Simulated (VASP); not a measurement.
These are PBEsol GGA, VASP's PBE PAW potentials (set 64) (plane waves; VASP) values and carry that method's errors.

VASP ran on this input.

**INCAR**
```
SYSTEM = BBi
PREC = Accurate
ENCUT = 620
EDIFF = 1E-6
NELM = 100
ALGO = Normal
LREAL = .FALSE.
LASPH = .TRUE.
ISMEAR = 0
SIGMA = 0.05
GGA = PS
LMAXMIX = 4
LWAVE = .FALSE.
LCHARG = .FALSE.
IBRION = 2
ISIF = 3
NSW = 40
EDIFFG = -0.02
PSTRESS = 450
```

**KPOINTS**
```
Automatic mesh
0
Gamma
7 7 4
0 0 0
```

POSCAR:
```
BBi
1.0
  3.4813968907   0.0000000001   0.0000000000
 -1.7406984452   3.0149770166   0.0000000000
  0.0000000000   0.0000000000   5.7721820388
B Bi
2 2
Direct
  0.3333330000   0.6666670000   0.0016278434
  0.6666670000   0.3333330000   0.5016278434
  0.3333330000   0.6666670000   0.3733721566
  0.6666670000   0.3333330000   0.8733721566
```

POTCAR, in this order: B Bi_d (PBE.64 set). Program: vasp_std.

**Question.** Predict the energy per atom (σ→0), without the pressure–volume term.

**Answer.** 
- energy per atom (σ→0) = -4.324 eV/atom

### OSZICAR
```
...
DAV:   7    -0.173161031492E+02    0.19073E+00   -0.11639E+00  1318   0.572E+00    0.132E+00
DAV:   8    -0.172966970942E+02    0.19406E-01   -0.11262E-01  1396   0.373E+00    0.224E-01
DAV:   9    -0.172946529576E+02    0.20441E-02   -0.11027E-02  1524   0.117E+00    0.882E-02
DAV:  10    -0.172946891846E+02   -0.36227E-04   -0.13147E-03  1514   0.378E-01    0.368E-02
DAV:  11    -0.172946853858E+02    0.37988E-05   -0.22945E-04  1484   0.180E-01    0.898E-03
DAV:  12    -0.172946829457E+02    0.24402E-05   -0.11351E-05  1140   0.248E-02    0.225E-03
DAV:  13    -0.172946828389E+02    0.10675E-06   -0.87914E-07   816   0.844E-03
   1 F= -.27782019E+00 E0= -.27782019E+00  d E =-.277820E+00
```

The structure was generated: BBi was put into the wurtzite type (P6_3mc), which need not be its known phase. It was relaxed first under an external pressure of 45 GPa. With PSTRESS set, F and E0 in the last line of OSZICAR include the pressure–volume term, so they are enthalpies of the cell.
